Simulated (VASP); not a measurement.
The system is VW.

```xyz
2
Lattice="0.0000 2.6566 2.6566 2.6566 0.0000 2.6566 2.6566 2.6566 0.0000" Properties=species:S:1:pos:R:3 pbc="T T T"
V     0.0000    0.0000    0.0000
W     1.3283    1.3283    1.3283
```

The cell was built by a generator and needn't be a form met in nature.

* Program: VASP 6.6.1
* Task: relaxation of cell and atoms
* Functional: PBE
* Potentials or basis: VASP PAW PBE potentials, release 64 (V_sv, W_sv)
* Cutoff: 600 eV
* k mesh: 9 × 9 × 9
* Occupations: methfessel-paxton, width 0.1 eV
* Spin: collinear spin, ferromagnetic start
* Starting moments: [2.0, 0.0] μB

At the start: pressure 20.2 GPa; volume 18.75 Å³/atom.

Task: How do energy, volume and symmetry change on relaxing?

Result: Over 4 steps the energy falls by 175.7 meV/atom and the volume is 21.96 Å³/atom (+17.1 %); space group F-43m (No. 216, to 0.05 Å); moment 0.00 μB per cell.

The path:
```tsv
step	energy change (eV)	largest force (eV/Å)	pressure (GPa)	volume (Å³)
1	0.0000	0.0000	20.18	37.50
2	-0.0391	0.0000	-11.08	51.83
3	-0.3512	0.0000	-0.40	44.09
4	-0.3515	0.0000	-0.07	43.93
```

Final structure:
```cif
data_structure
_symmetry_space_group_name_H-M 'P 1'
_symmetry_Int_Tables_number 1
_cell_length_a 3.9605
_cell_length_b 3.9605
_cell_length_c 3.9605
_cell_angle_alpha 60.000
_cell_angle_beta 60.000
_cell_angle_gamma 60.000
_cell_volume 43.93
loop_
_atom_site_label
_atom_site_type_symbol
_atom_site_fract_x
_atom_site_fract_y
_atom_site_fract_z
_atom_site_occupancy
V1 V 0.00000 0.00000 0.00000 1
W1 W 0.25000 0.25000 0.25000 1
```

Caveat: the volume moved by over 15 % at a fixed basis, so the end points are rough.

The PBE cell relaxation behind this (2 atoms in its input) took 2 min of wall time on one MPI rank of AMD EPYC 9R45 (Zen 5). Command: `mpirun -np 1 vasp_std > vasp.out`. The host was shared, so the time is rough.
